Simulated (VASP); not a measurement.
# Li2Si3 (P1) in VASP: single point with PBE

Aim: the single point of Li2Si3 with PBE.

Program: VASP 6.6.1. These are calculated values, not measurements. Logs are shortened: lines on timing, memory, paths and dates and some standing lists are left out, and cuts for length are marked.

## Step 1: The cell of the first run

The typed cell holds 5 atoms: a = 4.109 Å, b = 4.011 Å, c = 5.026 Å, α = 89.94°, β = 88.25°, γ = 119.30°.

## Step 2: Single point, PBE

The input, INCAR:

```
PREC = Accurate
ENCUT = 520
EDIFF = 1E-7
ISMEAR = 0
SIGMA = 0.1
LREAL = F
LASPH = T
NELM = 100
ALGO = Fast
ISIF = 2
LWAVE = F
LCHARG = F
GGA = PE
NBANDS = 17
```

The input, KPOINTS:

```
regular mesh
0
Gamma
  6 6 6
```

The input, POSCAR:

```
Li2Si3
1.0
    4.1085176387      0.0529903204      0.0622816753
   -2.0083525806      3.4722861996      0.0021056701
    0.0766455600      0.0470297072      5.0255187532
Li Si
2 3
Direct
    0.3375757729      0.6691987482      0.1439847357
    0.6621874228      0.3311390535      0.8556246266
   -0.0001701177      0.0002284988      0.0006695625
    0.3246396481      0.6614861246      0.6342531990
    0.6757672738      0.3379475749      0.3654678762
```

Potentials or basis: VASP PAW PBE potentials, release 64 (Li_sv, Si).

Started as:

```
cat potpaw_PBE.64/Li_sv/POTCAR potpaw_PBE.64/Si/POTCAR > POTCAR
mpirun -np 1 vasp_std > vasp.out
```

OUTCAR:

```text
PREC = Accurate
   ENCUT = 520
   EDIFF = 1E-7
   ISMEAR = 0
   LREAL = F
   LASPH = T
   NELM = 100
   ISIF = 2
   GGA = PE

 ion  position               nearest neighbor table
   1  0.338  0.669  0.144-   3 2.46   3 2.46   4 2.46   3 2.46   4 2.56   5 2.58   5 2.61   5 2.61

   2  0.662  0.331  0.856-   3 2.46   5 2.46   3 2.47   3 2.47   5 2.56   4 2.59   4 2.61   4 2.61

   3  1.000  0.000  0.001-   1 2.46   2 2.46   1 2.46   1 2.46   2 2.47   2 2.47   5 2.93   4 2.93
                             5 2.93   4 2.94   5 3.09   4 3.09
   4  0.325  0.661  0.634-   1 2.46   1 2.56   2 2.59   2 2.61   2 2.61   5 2.70   5 2.70   5 2.73
                             3 2.93   3 2.94   3 3.09
   5  0.676  0.338  0.365-   2 2.46   2 2.56   1 2.58   1 2.61   1 2.61   4 2.70   4 2.70   4 2.73
                             3 2.93   3 2.93   3 3.09

  LATTYP: Found a triclinic cell.
 ALAT       =     4.1039509675
 B/A-ratio  =     0.9774157057
 C/A-ratio  =     1.2247522585
 COS(alpha) =     0.0009895575
 COS(beta)  =     0.0315274225
 COS(gamma) =     0.4873656551

  Lattice vectors:

 A1 = (   2.1001650581,   3.5252765200,   0.0643873454)
 A2 = (  -2.0083525806,   3.4722861996,   0.0021056701)
 A3 = (   0.0766455600,   0.0470297072,   5.0255187532)

Analysis of symmetry for initial positions (statically):
=====================================================================
 Subroutine PRICEL returns:
 Original cell was already a primitive cell.

 Routine SETGRP: Setting up the symmetry group for a
 triclinic supercell.

 Subroutine GETGRP returns: Found  1 space group operations
 (whereof  1 operations were pure point group operations)
 out of a pool of  2 trial point group operations.

The static configuration has the point symmetry C_1 .

Analysis of symmetry for dynamics (positions and initial velocities):
=====================================================================
 Subroutine PRICEL returns:
 Original cell was already a primitive cell.

 Routine SETGRP: Setting up the symmetry group for a
 triclinic supercell.

 Subroutine GETGRP returns: Found  1 space group operations
 (whereof  1 operations were pure point group operations)
 out of a pool of  2 trial point group operations.

The dynamic configuration has the point symmetry C_1 .

 Subroutine INISYM returns: Found  1 space group operations
 (whereof  1 operations are pure point group operations),
 and found     1 'primitive' translations

----------------------------------------------------------------------------------------

                                     Primitive cell

  volume of cell :      72.2058

  direct lattice vectors                    reciprocal lattice vectors
     4.108517639  0.052990320  0.062281675     0.241669610  0.139783495 -0.004993888
    -2.008352581  3.472286200  0.002105670    -0.003647558  0.285886553 -0.002619748
     0.076645560  0.047029707  5.025518753    -0.002993503 -0.001852134  0.199047420

  length of vectors
     4.109331353  4.011266131  5.026323216     0.279228517  0.285921823  0.199078545

  position of ions in fractional coordinates (direct lattice)
     0.337575773  0.669198748  0.143984736
     0.662187423  0.331139054  0.855624627
     0.999829882  0.000228499  0.000669563
     0.324639648  0.661486125  0.634253199
     0.675767274  0.337947575  0.365467876

  ion indices of the primitive-cell ions
   primitive index   ion index
                 1           1
                 2           2
                 3           3
                 4           4
                 5           5

----------------------------------------------------------------------------------------

 KPOINTS: regular mesh

Automatic generation of k-mesh.
 Grid dimensions read from file:
 generate k-points for:    6    6    6

 Generating k-lattice:

  Cartesian coordinates                     Fractional coordinates (reciprocal lattice)
     0.040278268  0.023297249 -0.000832315     0.166666667 -0.000000000  0.000000000
    -0.000607926  0.047647759 -0.000436625     0.000000000  0.166666667  0.000000000
    -0.000498917 -0.000308689  0.033174570     0.000000000 -0.000000000  0.166666667

  Length of vectors
     0.046538086  0.047653637  0.033179757

  Shift w.r.t. Gamma in fractional coordinates (k-lattice)
     0.000000000  0.000000000  0.000000000

 Subroutine IBZKPT returns following result:
 ===========================================

 Found    112 irreducible k-points:

 Following reciprocal coordinates:
            Coordinates               Weight
  0.000000  0.000000  0.000000      1.000000
  0.166667  0.000000 -0.000000      2.000000
  0.333333  0.000000  0.000000      2.000000
  0.500000  0.000000 -0.000000      1.000000
  0.000000  0.166667 -0.000000      2.000000
  0.166667  0.166667 -0.000000      2.000000
[... 16 lines left out ...]
  0.333333  0.000000  0.166667      2.000000
  0.500000  0.000000  0.166667      2.000000
 [... further k-points ...]
   k-points           NKPTS =    112   k-points in BZ     NKDIM =    112   number of bands    NBANDS=     17
   number of dos      NEDOS =    301   number of ions     NIONS =      5
   total plane-waves  NPLWV =  38400
   dimension x,y,z NGX =    32 NGY =   30 NGZ =   40
   dimension x,y,z NGXF=    64 NGYF=   60 NGZF=   80
   ions per type =               2   3
   NGX,Y,Z   is equivalent  to a cutoff of  12.95, 12.43, 13.23 a.u.
   NGXF,Y,Z  is equivalent  to a cutoff of  25.89, 24.87, 26.46 a.u.
 SYSTEM =  unknown system
   PREC   = accura    normal or accurate (medium, high low for compatibility)
   ISTART =      0    job   : 0-new  1-cont  2-samecut
   ICHARG =      2    charge: 1-file 2-atom 10-const
   ISPIN  =      1    spin polarized calculation?
   LNONCOLLINEAR =      F non collinear calculations
   LSORBIT =      F    spin-orbit coupling
   LASPH  =      T    aspherical Exc in radial PAW
   ENCUT  =  520.0 eV  38.22 Ry    6.18 a.u.   7.64  7.46  9.35*2*pi/ulx,y,z
   NELM   =    100;   NELMIN=  2; NELMDL= -5     # of ELM steps
   EDIFF  = 0.1E-06   stopping-criterion for ELM
   LREAL  =      F    real-space projection
   EDIFFG = 0.1E-05   stopping-criterion for IOM
   NSW    =      0    number of steps for IOM
   IBRION =     -1    ionic relax: 0-MD 1-quasi-New 2-CG
   NFREE  =      0    steps in history (QN), initial steepest desc. (CG)
   ISIF   =      2    stress and relaxation
   ISYM   =      2    0-nonsym 1-usesym 2-fastsym
   POTIM  = 0.5000    time-step for ionic-motion
   TEBEG  =    0.0;   TEEND  =   0.0 temperature during run
   PSTRESS=    0.0 pullay stress
   NELECT =      18.0000    total number of electrons
   NUPDOWN=      -1.0000    fix difference up-down
   EMIN   =  10.00;   EMAX   =-10.00  energy-range for DOS
   EFERMI =   0.00;   METHOD = LEGACY
   ISMEAR =     0;   SIGMA  =   0.10  broadening in eV -4-tet -1-fermi 0-gaus
   EFERMI_NEDOS =   21; number of points for ismear=-14 and -15
   IALGO  =     68    algorithm
   IMIX   =      4    mixing-type and parameters
     AMIX     =   0.40;   BMIX     =  1.00
     AMIX_MAG =   1.60;   BMIX_MAG =  1.00
  volume/ion in A,a.u.               =      14.44        97.45
  Fermi-wavevector in a.u.,A,eV,Ry     =   1.030327  1.947035 14.443584  1.061573
  Thomas-Fermi vector in A             =   2.164419
   LORBIT       =      0    0 simple, 1 ext, 2 COOP (PROOUT), +10 PAW based schemes
   GGA     = PE    functional components
   LHFCALC =     F    Hartree Fock is set to
   AEXX    =    0.0000 exact exchange contribution
   IVDW    =     0    specifies the selected vdW correction
   LEPSILON=     F    determine dielectric tensor
   LRPA    =     F    only Hartree local field effects (RPA)
 non-spin polarized calculation
 RMM-DIIS sequential band-by-band and
 Gauss-broadening in eV      SIGMA  =   0.10
  energy-cutoff  :      520.00
  volume of cell :       72.21
 maximum number of plane-waves:      1962
 NGX is ok and might be reduce to    32
   NGX = 15   NGY = 15   NGZ = 19

 number of electron      17.9999999 magnetization

 Free energy of the ion-electron system (eV)
  ---------------------------------------------------
  ext. energy  EPLUGINS =         0.00000000
  ---------------------------------------------------
  free energy    TOTEN  =       -19.34624990 eV

  energy without entropy =      -19.34069417  energy(sigma->0) =      -19.34347203

 E-fermi :   6.3621     XC(G=0):  -9.9711

 val. band max:        6.3068946005   @ k =  -0.0000   0.0000   0.5000
 cond. band min:       6.3838648550   @ k =  -0.0000   0.5000   0.1667
 fundamental gap:      0.0769702545
 Fermi energy:         6.3621194003

 k-point     1 :       0.0000    0.0000    0.0000
  band No.  band energies     occupation
      1     -39.3028      2.00000
      2     -39.2680      2.00000
      3      -4.8236      2.00000
      4      -0.2773      2.00000
      5       0.4363      2.00000
      6       4.9912      2.00000
[... 9 lines left out ...]
     16      11.2241      0.00000
     17      12.5073      0.00000

 k-point     2 :       0.1667    0.0000   -0.0000
  band No.  band energies     occupation
      1     -39.3011      2.00000
      2     -39.2695      2.00000
      3      -4.5604      2.00000
      4      -0.2548      2.00000
      5       0.5159      2.00000
      6       3.2364      2.00000
[... 9 lines left out ...]
     16      10.9788      0.00000
     17      12.5881      0.00000

 k-point     3 :       0.3333    0.0000    0.0000
  band No.  band energies     occupation
      1     -39.2969      2.00000
      2     -39.2731      2.00000
      3      -3.7806      2.00000
      4      -1.0327      2.00000
      5       0.9291      2.00000
      6       2.6051      2.00000
[... 392 lines left out ...]
 k-point    23 :       0.3333    0.0000    0.1667
  band No.  band energies     occupation
      1     -39.2968      2.00000
      2     -39.2732      2.00000
      3      -3.7293      2.00000
      4      -0.5368      2.00000
      5      -0.3138      2.00000
      6       3.3587      2.00000
[... 9 lines left out ...]
     16      12.9709      0.00000
     17      13.4206      0.00000

 k-point    24 :       0.5000    0.0000    0.1667
  band No.  band energies     occupation
      1     -39.2941      2.00000
      2     -39.2756      2.00000
      3      -2.6253      2.00000
      4      -2.2623      2.00000
      5       0.7856      2.00000
      6       2.2596      2.00000
[... 9 lines left out ...]
     16      14.4657      0.00000
     17      15.4892      0.00000

 [... further k-points ...]
[... 5 lines left out ...]
  --------------------------------------------------------------------------------------
  -------------------------------------------------------------------------------------
  Total       -0.0496437      0.0096412      0.0422194     -0.0224577      0.0042237      0.0031778
  in kB       -1.1015473      0.2139298      0.9368088     -0.4983156      0.0937208      0.0705113
  external PRESSURE =       0.0163971 kB  Pullay stress =       0.0000000 kB

 VOLUME and BASIS-vectors are now :
 -----------------------------------------------------------------------------
  energy-cutoff  :      520.00
  volume of cell :       72.21
      direct lattice vectors                 reciprocal lattice vectors
     4.108517639  0.052990320  0.062281675     0.241669610  0.139783495 -0.004993888
    -2.008352581  3.472286200  0.002105670    -0.003647558  0.285886553 -0.002619748
     0.076645560  0.047029707  5.025518753    -0.002993503 -0.001852134  0.199047420

 POSITION                                       TOTAL-FORCE (eV/Angst)
 -----------------------------------------------------------------------------------
      0.05398      2.34831      0.74603         0.008652      0.003813      0.004121
      2.12114      1.22514      4.34190        -0.004641     -0.005605      0.000054
      4.10741      0.05381      0.06564         0.001738     -0.001695     -0.003215
      0.05390      2.34390      3.20906        -0.000966      0.004534      0.000840
      2.12570      1.22645      1.87947        -0.004783     -0.001047     -0.001799
 -----------------------------------------------------------------------------------
    total drift:                                0.000009     -0.000025     -0.000101

  FREE ENERGIE OF THE ION-ELECTRON SYSTEM (eV)
  ---------------------------------------------------
  free  energy   TOTEN  =       -19.3462498992 eV

  energy  without entropy=      -19.3406941700  energy(sigma->0) =      -19.34347203
```

It took 5.4 min on 1 thread of Oxide Virtual Turin-like, shared host; peak memory 0.22 GiB.

Results:

| Quantity | Value |
| --- | --- |
| Free energy | -19.3462 eV |
| Largest force | 0.010 eV/Å |
| Band gap on the k mesh | zero (bands 9 and 10 overlap by 3.36 eV) |

Forces in eV/Å, atoms in the order of the input:
```
Li   0.009  0.004  0.004
Li  -0.005 -0.006  0.000
Si   0.002 -0.002 -0.003
Si  -0.001  0.005  0.001
Si  -0.005 -0.001 -0.002
```

Levels at points of the mesh, in eV from the Fermi level:
| k point | band 6 | band 7 | band 8 | band 9 | band 10 | band 11 | band 12 | band 13 |
| --- | --- | --- | --- | --- | --- | --- | --- | --- |
| (0.00, 0.00, 0.00) | -1.37 | -1.10 | -0.66 | -0.64 | 0.81 | 1.23 | 3.18 | 4.29 |
| (0.50, 0.00, 0.00) | -3.49 | -3.32 | -3.25 | -2.12 | 1.43 | 2.02 | 2.32 | 3.34 |
| (0.00, 0.50, 0.00) | -3.76 | -3.48 | -3.02 | -1.88 | 1.13 | 1.78 | 2.08 | 3.13 |
| (0.50, 0.50, 0.00) | -3.76 | -3.46 | -3.03 | -1.89 | 1.14 | 1.79 | 2.08 | 3.15 |
| (0.00, 0.00, 0.50) | -0.88 | -0.81 | -0.60 | -0.06 | 0.39 | 0.83 | 1.20 | 1.47 |
| (0.50, 0.00, 0.50) | -5.08 | -2.07 | -1.91 | -0.68 | -0.54 | 2.77 | 3.84 | 4.84 |
| (0.00, 0.50, 0.50) | -5.10 | -2.31 | -2.19 | -1.03 | -0.89 | 3.25 | 4.34 | 4.56 |
| (0.50, 0.50, 0.50) | -5.10 | -2.29 | -2.17 | -1.01 | -0.87 | 3.23 | 4.32 | 4.57 |

Caveat: the cutoff is under 1.25 times the usual one of these potentials, so pressure, stress and relaxed cells hold a basis-set (Pulay) error.

The gap in the log of VASP goes by the Fermi energy; the results here count the filled bands.